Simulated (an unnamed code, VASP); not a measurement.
# Te2Mo (2H-MoTe2 bilayer, 3R (AB)) in two plane-wave programs

Aim: how closely do two programs agree when they are given the same cell, functional and k mesh? The structure shown is the start of the unnamed-code relaxation below; VASP solves that cell, so the two are compared at the walk's first step.

Main program and level: unnamed code; plane waves, with VASP 6.6.1 beside it; r2SCAN with D4.

### 1. Starting point

The cell holds 6 atoms: 4 Te and 2 Mo. Its edges and angles: a = 3.550 Å, b = 3.550 Å, c = 52.648 Å, α = 90.0°, β = 90.0°, γ = 120.0°. Vacuum lies along c.

Structure file:

```cif
data_structure
_symmetry_space_group_name_H-M 'P 1'
_symmetry_Int_Tables_number 1
_cell_length_a 3.5500
_cell_length_b 3.5500
_cell_length_c 52.6482
_cell_angle_alpha 90.000
_cell_angle_beta 90.000
_cell_angle_gamma 120.000
_cell_volume 574.61
loop_
_atom_site_label
_atom_site_type_symbol
_atom_site_fract_x
_atom_site_fract_y
_atom_site_fract_z
_atom_site_occupancy
Te1 Te 0.33333 0.66667 0.39697 1
Te2 Te 0.33333 0.66667 0.46866 1
Te3 Te 0.66667 0.33333 0.53134 1
Te4 Te 0.66667 0.33333 0.60303 1
Mo5 Mo 0.00000 0.00000 0.43282 1
Mo6 Mo 0.33333 0.66667 0.56718 1
```

### 2. The unnamed code: relaxation, r2SCAN with D4

The unnamed code runs on its default PAW (the set named soft_2) files.

The two programs are compared at the cell with which this relaxation starts, whose forces are those of its first step.

Input file input.yaml:

```yaml
crystal:
  lattice:
    - [3.55, 0.0, 0.0]
    - [-1.775, 3.0743901834, 0.0]
    - [0.0, 0.0, 52.6482052597]
  atoms:
    - { symbol: Te, position: [0.3333333333, 0.6666666667, 0.3969745958] }
    - { symbol: Mo, position: [0.0, 0.0, 0.432817248] }
    - { symbol: Te, position: [0.3333333333, 0.6666666667, 0.4686599003] }
    - { symbol: Te, position: [0.6666666667, 0.3333333333, 0.5313400997] }
    - { symbol: Mo, position: [0.3333333333, 0.6666666667, 0.567182752] }
    - { symbol: Te, position: [0.6666666667, 0.3333333333, 0.6030254042] }
  periodic: [true, true, false]
kpoints:
  mp_grid: { grid: [12, 12, 1] }
hamiltonian:
  xc: r2scan
  dispersion: d4
scf:
  occupations: { method: fermi_dirac, width: 0.05 }
  convergence: { dr2_threshold: 1.0e-09 }
relax:
  f_tol: 0.004
  max_steps: 90
  cell: {}
output:
  write_potential: true
  write_density: true
  volumetric_format: npy
```

Started as:

```bash
$ dft run input.yaml --threads 4 --pin off --max-ram 12288MiB --backend cpu --events-out ev --progress --plain --runs-dir out
```

Numbers of over 12 decimals in the logs are rounded to 6 here.

The program printed:

```text
Warning: relax.cell: scf.convergence.dr2_threshold = 1e-9 eV is looser than the 1.38042845272e-10 eV advised for a relaxation that steers and ends on the stress (1e-10 eV for each atom of the cell: 6, times the square of relax.cell.stress_2d_tol = 0.05 N/m over 20.8 Å (the atoms' height at the walk's start and 5 Å past either face), 2.398e-2 GPa, over a crystal's default 0.05). What an SCF threshold leaves in a stress goes as its square root, and in the free energy as the threshold itself, and one threshold admits the most on a small cell: [figures from the program's tests cut] Set scf.convergence.dr2_threshold to 1.38042845272e-10 eV or tighter. [rest of the remark cut]
Engine: dft, aarch64-unknown-linux-gnu
Pseudopotentials: kind: paw
Pseudopotential: Te, paw, valence charge 16, recommended cutoff 500 eV (meta_gga), Te.paw
Pseudopotential: Mo, paw, valence charge 14, recommended cutoff 500 eV (meta_gga), Mo.paw
Functional definition: r2SCAN
  parameter k0 = 0.174
  parameter k1 = 0.065
  parameter a1 = 4.9479
  exchange = r2scan_x(k0 = k0, k1 = k1, a1 = a1)
  correlation = r2scan_c
Crystal: 6 atoms, lattice volume = 574.607 Å³
Basis set: ecut = 500 eV, 14759 PW (Γ), exchange–correlation on 108×108×1536 points (64 copies of the dense FFT grid, shifted against one another)
Bands: 56, of which v1, the nominal top of the filled ones, is band 46 counted from 1 (45 counted from 0)
Symmetry: 6 space group operations
Space group: P3m1 (ITA 156), of the structure as read, at distance tolerance 8.3e-5 Å
k-points: 19 of 144 (time reversal used)
Non-local potential: Te, projectors of the file, l = 0: 2, l = 1: 2, l = 2: 2, l = 3: 2
Non-local potential: Mo, projectors of the file, l = 0: 3, l = 1: 2, l = 2: 2, l = 3: 1
PAW form: soft (Blöchl's): semilocal exchange-correlation on the pseudo side does not see the compensation charge
PAW frozen core: Te, regenerated for the run's functional (the file was generated under x = pbe(κ = 0.804, μ = 0.219515), c = pbe(β = 0.066725))
PAW frozen core: Mo, regenerated for the run's functional (the file was generated under x = pbe(κ = 0.804, μ = 0.219515), c = pbe(β = 0.066725))
PAW one-centre angular grid: Te, 590 points (default); XC on 160 Gauss nodes
PAW one-centre angular grid: Mo, 590 points (default); XC on 160 Gauss nodes
Initial density: superposition of atomic densities (neutral atoms: chi_scale 0, normalization atom), corrected by the library's trained network
Initial wavefunctions: pseudopotential atomic-orbital guess
Functional: x = r2scan, c = r2scan; τ floored in thin density (d = 2e-4 eV/Å³)
SCF iter   1: F=—  HF=-37916.830827 eV  |F-HF|=—  |Δ(HF+E_count)|=         —  Δρ=4.87e-3  dr2=3.73e-1  dr2_τ=4.47e-2  ethr=1.77e-3  ⟨swp⟩=17.8  Hψ=7146  notcnv=0  defer=2
preconditioner: auto → Resta (q_TF=auto, 2.010 Å⁻¹)  ε∞=2.6  [insulator: Δε(μ)=0.940 eV  Ē_g=7.442 eV  σ=0.050 eV  W_gap=1.00  n_scr=32 (ndim 8)  ℏωp=9.3 eV  f_vac=0.718  D(μ)=0.00/eV (n_scr^D=0)  ε∞_Penn≈2.6  vacuum switching on, ρ_ref=4.0e-3 e/Å³]
SCF iter   2: F=—  HF=-37916.951999 eV  |F-HF|=—  |Δ(HF+E_count)|=   1.21e-1  Δρ=5.88e-3  dr2=8.98e-1  dr2_τ=4.48e-2  ethr=4.05e-4  ⟨swp⟩=4.4  Hψ=2309  notcnv=0  defer=39  recentre
SCF iter   3: F=—  HF=-37916.868228 eV  |F-HF|=—  |Δ(HF+E_count)|=   8.38e-2  Δρ=2.12e-3  dr2=2.36e-2  dr2_τ=4.39e-4  ethr=4.05e-4  ⟨swp⟩=3.9  Hψ=1809  notcnv=0  defer=39
SCF iter   4: F=—  HF=-37916.881578 eV  |F-HF|=—  |Δ(HF+E_count)|=   1.34e-2  Δρ=7.92e-4  dr2=4.02e-2  dr2_τ=6.30e-4  ethr=2.56e-5  ⟨swp⟩=4.3  Hψ=2707  notcnv=0  defer=38
SCF iter   5: F=—  HF=-37916.878500 eV  |F-HF|=—  |Δ(HF+E_count)|=   3.08e-3  Δρ=3.87e-4  dr2=2.88e-3  dr2_τ=8.97e-5  ethr=2.56e-5  ⟨swp⟩=3.0  Hψ=1465  notcnv=0  defer=38
SCF iter   6: F=—  HF=-37916.878425 eV  |F-HF|=—  |Δ(HF+E_count)|=   7.50e-5  Δρ=8.82e-5  dr2=4.42e-5  dr2_τ=6.72e-6  ethr=3.13e-6  ⟨swp⟩=3.0  Hψ=1679  notcnv=0  defer=39
SCF iter   7: F=—  HF=-37916.878438 eV  |F-HF|=—  |Δ(HF+E_count)|=   1.30e-5  Δρ=6.40e-5  dr2=1.02e-4  dr2_τ=1.59e-6  ethr=4.80e-8  ⟨swp⟩=4.3  Hψ=2152  notcnv=0  defer=39
SCF iter   8: F=—  HF=-37916.878440 eV  |F-HF|=—  |Δ(HF+E_count)|=   2.29e-6  Δρ=4.34e-5  dr2=3.07e-5  dr2_τ=6.29e-7  ethr=4.80e-8  ⟨swp⟩=2.4  Hψ=1310  notcnv=0  defer=39
SCF iter   9: F=—  HF=-37916.878441 eV  |F-HF|=—  |Δ(HF+E_count)|=   5.65e-7  Δρ=1.53e-5  dr2=1.97e-6  dr2_τ=3.45e-8  ethr=3.34e-8  ⟨swp⟩=2.3  Hψ=1419  notcnv=0  defer=39
[...]
eigensolver tolerance schedule: the retry pair's looser diagonalisation over-reported the residual by 27421.52 of it (diagonalisation noise at 0.79 of the residual, at the tolerance the schedule requests for it); recorded, not acted on — ethr = c·dr2/N_el stays at c = 1.0e-1
preconditioner: auto → Resta (q_TF=auto, 2.011 Å⁻¹)  ε∞=2.5  [insulator: Δε(μ)=1.100 eV  Ē_g=7.672 eV  σ=0.050 eV  W_gap=1.00  n_scr=32 (ndim 8)  ℏωp=9.3 eV  f_vac=0.719  D(μ)=0.00/eV (n_scr^D=0)  ε∞_Penn≈2.5  vacuum switching on, ρ_ref=4.3e-3 e/Å³]
SCF iter   2: F=—  HF=-37917.137935 eV  |F-HF|=—  |Δ(HF+E_count)|=   2.16e-4  Δρ=6.13e-7  dr2=2.58e-9  dr2_τ=6.75e-10  ethr=1.82e-12  ⟨swp⟩=6.6  Hψ=4385  notcnv=0
SCF iter   3: F=-37917.137935 eV  HF=-37917.137935 eV  |F-HF|=5.89e-10  |Δ(HF+E_count)|=  4.95e-10  Δρ=4.17e-7  dr2=6.92e-10  dr2_τ=1.81e-10  ethr=1.09e-12  ⟨swp⟩=17.2  Hψ=9048  notcnv=0
SCF 8 converged in 3 iterations: F = -37917.137935 eV  dr2 = 6.92e-10
relax step   8: F+E_penalty+E_count = -37917.13793537 eV  Δ(F+E_penalty+E_count) = +3.658e-5 eV  max|allowed force component| = 3.386e-3 eV/Å  Δτ_max = 0.0000 Å  P = -0.001 N/m  Ω = 573.834 Å³  fix = [c, alpha, beta]  reactions: c -0.000 N/m  stress off target by 9.55e-4 N/m on what of the cell is left free  SCF on the basis re-selected at this cell (its energy is not comparable with the rows above)  (3 SCF iters)
basis re-selected at this cell: Δ(F+E_penalty+E_count) = +3.658e-5 eV, ΔP = +0.000 N/m vs the last step (what re-selecting the basis moved, of the pressure what is left beyond the Pulay correction that the steps carried, after the strain that the cell walked since its last selection, with what the two solves' SCF thresholds leave and, on support functions, any second-order correction that the steps lacked; it is no m [...]
WARN: The output density's exchange-correlation potential varies sharply where the density is thin. Do not read a vacuum level from v_tot or v_xc, or from such a field of the output density. On a cell that repeats whose density bears no net charge and no dipole along the vacuum's axis use v_es (v_loc + v_h of the components); under efield.dipole_correction with no amplitude use v_es + v_field, which holds any externa [...]
SCF converged after 3 iterations
Free energy (F): -37917.137935 eV
Harris-Foulkes:  -37917.137935 eV  (|F-HF|=5.89e-10)
Internal energy: -37917.137934 eV  (E = F + TS)
E sigma→0 (E₀):  -37917.137935 eV
Entropy (-TS):   -0.000002 eV (-0.000 meV/atom)
Fermi energy:    -4.453401 eV
--- Per-component energies (eV) ---
  E_band       = -2804.957619
  E_kinetic    = 1604.860561
  E_local      = -615600.552766  (includes V_loc(G=0)·N_el)
  E_nonlocal   = -953.583786
  E_hartree    = 307450.288325
  E_xc         = -818.202431
  E_vxc        = -959.672915  (∫ρ·V_xc dr)
  E_paw        = -25182.393408  (= ΣΔE_a)
  E_vpaw       = -1857.843267  (= ΣTr[D̂ρ^β])
  E_aug_tail   = -0.000150  (compensation charges beyond the density's cutoff)
  E_vtau       = 61.264870  (kinetic-family band-sum trace: ∫τ·v_τ [+ j·A + Jᵃ·Aᵃ] dr)
  E_ewald      = 295582.660769
  E_disp       = -0.912063  (pairwise vdW)
  E_core_change = 0.697015  (= ΣΔE_core)
  E_smearing   = -0.000002  (= −TS)
  E_closure    = 0.000000  (closes the sum)
  Σ components = -37917.137935   (vs F -37917.137935, Δ=0.00e0)
--- Forces (eV/Å), atoms counted from 1 ---
  atom   1  Te    -0.00000000    -0.00000000     0.00216436
  atom   2  Mo     0.00000000     0.00000000    -0.00338551
  atom   3  Te     0.00000000    -0.00000000     0.00105441
  atom   4  Te     0.00000000    -0.00000000     0.00003215
  atom   5  Mo     0.00000000     0.00000000     0.00129398
  atom   6  Te     0.00000000    -0.00000000    -0.00115730
  max |Σ_I F_I| component: 2.10e-6 eV/Å
--- 2D stress c σ (N/m, compression-positive) ---
       -0.000955       0.000000       0.000000
       -0.000000      -0.000955       0.000000
        0.000000       0.000000      -0.000000
  P = ½ c Tr σ = -0.0010 N/m
--- Band table (eV; the first three rows and the last of 19) ---
  k-point 0: bands = [... 42 lower, -6.0186, -6.0186, -5.6184, -5.0289, -1.9019, -1.9019, -1.8165, -1.8165, ... 6 higher]
  k-point 1: bands = [... 42 lower, -6.0341, -5.8187, -5.6050, -5.0641, -2.2474, -2.1760, -2.0679, -1.9959, ... 6 higher]
  k-point 2: bands = [... 42 lower, -6.1508, -5.7949, -5.6595, -5.3031, -2.9547, -2.8024, -2.6916, -2.5237, ... 6 higher]
  k-point 18: bands = [... 42 lower, -6.9594, -6.8831, -5.0715, -5.0150, -3.9151, -3.8725, -3.0460, -3.0093, ... 6 higher]
  the weakly bound empty levels are not read free of the cell's end (no_gap_told)
--- Relaxed structure (7 steps of the walk, 7 accepted, 1 SCFs on fresh bases) ---
  F+E_penalty+E_count = -37917.13793537 eV   max|allowed force component| = 3.386e-3 eV/Å   (the final SCF, on the basis selected at the relaxed cell)
  cell:  # Å, volume = 573.8343 Å³
    - [3.547612, 0, 0]
    - [-1.773806, 3.072322, 0]
    - [0, 0, 52.6482052597]
  atoms:
    - { symbol: Te, position: [0.333333, 0.666667, 0.397909] }
    - { symbol: Mo, position: [-1.99383496184931e-17, -2.4671622769088904e-17, 0.431946] }
    - { symbol: Te, position: [0.333333, 0.666667, 0.465960] }
    - { symbol: Te, position: [0.666667, 0.333333, 0.534028] }
    - { symbol: Mo, position: [0.333333, 0.666667, 0.568073] }
    - { symbol: Te, position: [0.666667, 0.333333, 0.602084] }
```

Run time: 5.8 min. Hardware: 4 threads of Arm Neoverse V1, shared host; peak memory 2.2 GiB.

(Continued in part 2 of 2.)

[Lines on the potential files, build, host, timing and source positions are cut from VASP's logs without a mark.]

[Logs are printed without paths, hosts, clocks, repeated set-up lines and the standing remarks that a program may print on its own settings, such as how far it seeks lower states.]

[Hosts, paths, dates, database ids (printed as entryN), source tags and the programs' standing remarks are cut or masked in the printed files.]

[VASP runs that did not converge can be left out without a line of their own.]
